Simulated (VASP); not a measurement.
The cell holds one RbBr (rock salt) (110) slab, with vacuum along c, ions free to move until forces fall under 0.03 eV/Å, no reconstruction beyond this cell, dipole correction on. Ionisation potential and electron affinity count from the cell's own band edges, surface states included.

```yaml
crystal:
  lattice:
    - [4.96676, 0.00000, 0.00000]
    - [0.00000, 7.02406, 0.00000]
    - [0.00000, 0.00000, 25.22539]
  atoms:
    - { symbol: Rb, position: [0.00000, 0.00000, 0.35706] }
    - { symbol: Rb, position: [0.50000, 0.50000, 0.44673] }
    - { symbol: Rb, position: [0.00000, 0.00000, 0.55327] }
    - { symbol: Rb, position: [0.50000, 0.50000, 0.64294] }
    - { symbol: Br, position: [0.50000, 0.00000, 0.44823] }
    - { symbol: Br, position: [0.00000, 0.50000, 0.35455] }
    - { symbol: Br, position: [0.50000, 0.00000, 0.64545] }
    - { symbol: Br, position: [0.00000, 0.50000, 0.55177] }
```

Calculation: PBE GGA, VASP's PBE PAW potentials (set 64) (plane waves; VASP). Run with 400 eV cut-off, 4×3×1 Γ-centred mesh, Gaussian smearing of 0.050 eV, potentials Rb_sv Br.

Slab and bulk use different k-meshes, so the surface energy is good to a few per cent at best.

Q: Predict its surface energy, ionisation potential, electron affinity, band gap (on the k-mesh).

A: 
surface energy: 0.19 J/m²
ionisation potential: 5.43 eV
electron affinity: 1.71 eV
band gap (on the k-mesh): 3.72 eV

The cell is a thin slab with vacuum, built from RbBr (rock salt): (110) face.
